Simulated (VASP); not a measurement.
# AlH₃S: self-consistent run

AlH₃S, molecule in box, 5 atoms in the cell. RPBE; PAW potentials Al, S, H (PBE set).

What the run is for: forces.

## Input

INCAR:
```
  ALGO = Normal
  EDIFF = 1E-6
  EFERMI = MIDGAP
  ENCUT = 590
  GGA = RP
  GGA_COMPAT = False
  ISIF = 0
  ISMEAR = 0
  LASPH = True
  LCHARG = False
  LREAL = False
  LWAVE = False
  NELM = 120
  NELMDL = -8
  PREC = Accurate
  SIGMA = 0.03
```

KPOINTS:
```
k-points
0
Gamma
  1 1 1
```

POSCAR:
```
AlH3S
1.0
   13.0000000000      0.0000000000      0.0000000000
    0.0000000000     11.0000000000      0.0000000000
    0.0000000000      0.0000000000     12.0000000000
Al S H
1 1 3
Direct
    0.4544538500      0.4939863600      0.5068500000
    0.5887000000      0.4686318200      0.6133750000
    0.3494076900      0.4407227300      0.5512500000
    0.4679153800      0.5630954500      0.3922916700
    0.6525923100      0.5259863600      0.5494083400
```

Commands:
```
cat potpaw_PBE.64/Al/POTCAR potpaw_PBE.64/S/POTCAR potpaw_PBE.64/H/POTCAR > POTCAR
mpirun -np 1 vasp_gam > vasp.out
```

## Result

- Gap on the mesh (eV): 4.566
- Fermi level (eV): -4.144

Levels at the zone centre (eV from the valence top there):

| 1 | 2 | 3 |
|---|---|---|
| -0.674 | 0.000 | 4.566 |

The largest force is 1.657 eV/A.

VASP 6.6.1 took 189 s on 1 core (Intel Xeon Platinum 8375C @ 2.90GHz (Ice Lake)), a shared host.
